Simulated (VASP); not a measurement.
VASP runs on KZnF$_{3}$ (space group Pm-3m) share one base input (LDA (Ceperley-Alder, Perdew-Zunger), plane waves, VASP's LDA PAW potentials (set 64)) and change the settings named in each case.

**POSCAR**
```
KZnF3
4.050
  1.0000000000   0.0000000000   0.0000000000
  0.0000000000   1.0000000000   0.0000000000
  0.0000000000   0.0000000000   1.0000000000
K Zn F
1 1 3
Cart
  0.0000000000   0.0000000000   0.0000000000
  0.5000000000   0.5000000000   0.5000000000
  0.5000000000   0.0000000000   0.5000000000
  0.0000000000   0.5000000000   0.5000000000
  0.5000000000   0.5000000000   0.0000000000
```

### KPOINTS
```
Automatic mesh
0
Gamma
4 4 4
0 0 0
```

**INCAR**
```
LWAVE  =  F
SIGMA  =  0.05
LCHARG  =  F
NELM  =  100
ISMEAR  =  -1   # Fermi-Dirac
LMAXMIX  =  4
ALGO  =  Normal
LREAL  =  F   # projection in real space or not
ENCUT  =  400
EDIFF  =  1E-6   # SCF stop (eV)
ISIF  =  2
PREC  =  Accurate
SYSTEM  =  KZnF3
LASPH  =  T
```

POTCAR, in this order: K_sv Zn F (LDA.64 set). Program: vasp_std.

| change | E(σ→0) (eV/atom) | pressure (GPa) | gap on the mesh (eV) |
|---|---|---|---|
| base run | -4.6224 | -12.60 | 3.61 |
| GGA = PS, POTCAR K_sv Zn F (PBE.64 set) | -4.2756 | -8.06 | 3.65 |
| KPOINTS 6×6×6 Γ-centred mesh | -4.6238 | -12.51 | 3.61 |
| LDAU = .TRUE., LDAUJ = 0 0 0, LDAUL = -1 2 -1, LDAUTYPE = 2, LDAUU = 0 2.0 0 | -4.6210 | ___ | ___ |

Question: Complete the blanks.

Answer: 
- LDAU = .TRUE., LDAUJ = 0 0 0, LDAUL = -1 2 -1, LDAUTYPE = 2, LDAUU = 0 2.0 0, pressure (GPa): -13.93
- LDAU = .TRUE., LDAUJ = 0 0 0, LDAUL = -1 2 -1, LDAUTYPE = 2, LDAUU = 0 2.0 0, gap on the mesh (eV): 4.02

Energies of different potentials or functionals have different zeros.  At 400 eV the pressure can carry a Pulay error.

Left out are runs that ran out of time, are held back, or changed the cell or the kind of run, fixed moments of cells without a moment, rows past the twelfth, gaps on odd meshes, pressures of charged cells and columns that move by less than the noise.

The structure is a typed KZnF3 crystal. The cell was not relaxed at this level.
